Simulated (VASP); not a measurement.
A 63-atom supercell of Si (diamond) holds P on the Si site with a neighbouring Si vacancy in charge state +0. Its energy is computed twice, with the total moment held at 1 and at 3 μB, each time at fixed atomic positions from a PBE relaxation. The energies are from the HSE06 screened hybrid, VASP's PBE PAW potentials (set 64) (plane waves; VASP). Numerical set-up: PREC = Normal, LREAL = Auto, ISYM = 0, EDIFF = 1E-5, 400 eV cut-off, 1×1×1 Γ-centred mesh, Gaussian smearing of 0.050 eV, potentials Si P.

The supercell is sampled at Γ alone, which is coarse: total energies, pressure and levels can be off, energies of defects by several tenths of an eV.

Task: Which spin state lies lower, and by how much?

Result: The state with 1 μB lies lower, by 0.35 eV.

The cell is a supercell with a defect, built from Si (diamond). The cell's shape comes from a PBE relaxation.
